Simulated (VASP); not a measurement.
Output of a VASP run:

OSZICAR:
```
       N       E                     dE             d eps       ncg     rms          rms(c)
DAV:   1     0.417750286887E+03    0.41775E+03   -0.17512E+04  4416   0.165E+03
DAV:   2     0.267357738242E+02   -0.39101E+03   -0.38442E+03  4712   0.454E+02
DAV:   3    -0.243466961254E+02   -0.51082E+02   -0.49966E+02  5952   0.183E+02
DAV:   4    -0.258322835291E+02   -0.14856E+01   -0.14847E+01  4968   0.363E+01
DAV:   5    -0.258825169395E+02   -0.50233E-01   -0.50228E-01  6160   0.607E+00    0.122E+01
DAV:   6    -0.214605684190E+02    0.44219E+01   -0.33510E+01  6896   0.463E+01    0.504E+00
DAV:   7    -0.213526520334E+02    0.10792E+00   -0.28987E+00  5512   0.128E+01    0.256E+00
DAV:   8    -0.213641517273E+02   -0.11500E-01   -0.88907E-01  6688   0.746E+00    0.137E+00
DAV:   9    -0.213241885543E+02    0.39963E-01   -0.25554E-01  7200   0.437E+00    0.228E-01
DAV:  10    -0.213264925368E+02   -0.23040E-02   -0.18594E-02  4816   0.110E+00    0.102E-01
DAV:  11    -0.213265802470E+02   -0.87710E-04   -0.20743E-03  7160   0.438E-01    0.328E-02
DAV:  12    -0.213266133147E+02   -0.33068E-04   -0.38844E-04  5640   0.181E-01    0.448E-02
DAV:  13    -0.213265873614E+02    0.25953E-04   -0.15892E-04  7304   0.139E-01    0.110E-02
DAV:  14    -0.213265881742E+02   -0.81283E-06   -0.30384E-05  6288   0.528E-02    0.708E-03
DAV:  15    -0.213265874426E+02    0.73160E-06   -0.11671E-05  5624   0.519E-02    0.286E-03
DAV:  16    -0.213265871134E+02    0.32919E-06   -0.12338E-06  2816   0.117E-02
   1 F= -.21326587E+02 E0= -.21326587E+02  d E =-.583257E-07
```

OUTCAR:
```
------------------------ aborting loop because EDIFF is reached ----------------------------------------
  FORCE on cell =-STRESS in cart. coord.  units (eV):
  Direction    XX          YY          ZZ          XY          YZ          ZX
  --------------------------------------------------------------------------------------
  Total        2.3638731      1.8477643      1.6683998      0.0783416     -0.0379100     -0.9214159
  in kB       47.6282781     37.2295075     33.6155980      1.5784591     -0.7638269    -18.5650618
  external PRESSURE =      39.4911279 kB  Pullay stress =       0.0000000 kB
  volume of cell :       79.52
      direct lattice vectors                 reciprocal lattice vectors
     3.980000000  0.000000000  0.000000000     0.251256281  0.000000000  0.000000000
     0.000000000  3.980000000  0.000000000     0.000000000  0.251256281  0.000000000
     0.000000000  0.000000000  5.020000000     0.000000000  0.000000000  0.199203187
 POSITION                                       TOTAL-FORCE (eV/Angst)
 -----------------------------------------------------------------------------------
      1.94239      3.93283      3.88697         0.599886      0.064295     -1.381441
      0.02124      2.03977      1.17990        -0.226988     -0.140994      0.468082
      1.96836      1.92583      5.00247         0.369691      0.542936      0.378288
      0.04801      0.06158      4.99067        -0.742589     -0.466237      0.535071
 -----------------------------------------------------------------------------------
    total drift:                               -0.000154     -0.000027      0.000542
  FREE ENERGIE OF THE ION-ELECTRON SYSTEM (eV)
  ---------------------------------------------------
  free  energy   TOTEN  =       -21.3265871134 eV

  energy  without entropy=      -21.3265870551  energy(sigma->0) =      -21.32658708
```
(Selected blocks of OUTCAR.)

POSCAR:
```
PbO
1
    3.9800000000     0.0000000000     0.0000000000
    0.0000000000     3.9800000000     0.0000000000
    0.0000000000     0.0000000000     5.0200000000
Pb O
2 2
Direct
  0.4880380000  -0.0118530000   0.7742960000
  0.0053370000   0.5125040000   0.2350390000
  0.4945620000   0.4838760000  -0.0034920000
  0.0120630000   0.0154730000  -0.0058430000
```

Question: Reconstruct the remaining input files.

Answer: Several could match; the one computed here: the input of the run itself, PBE GGA, plane waves, VASP's PBE PAW potentials (set 64).

**KPOINTS**
```
Automatic mesh
0
Gamma
6 6 5
0 0 0
```

INCAR:
```
! general
SYSTEM  = PbO
PREC    = Accurate
ENCUT   = 400
LREAL   = .FALSE.
LASPH   = .TRUE.   ! aspherical one-centre terms

! electronic loop
EDIFF   = 1E-6   ! SCF stop (eV)
NELM    = 100
ALGO    = Normal
LMAXMIX = 4   ! l cut-off of mixed one-centre charges

! smearing
ISMEAR  = -1   ! Fermi-Dirac
SIGMA   = 0.05

! functional
GGA     = PE   ! PBE

! ions
ISIF    = 2   ! forces and stress, cell fixed

! output
LWAVE   = .FALSE.
LCHARG  = .FALSE.
```

POTCAR, in this order: Pb_d O (PBE.64 set). Program: vasp_std.

At this cut-off the stress carries a Pulay error, which pulls relaxed volumes low.

The structure is a typed PbO crystal (P4/nmm). The cell was not relaxed at this level, atoms are displaced from their ideal sites.
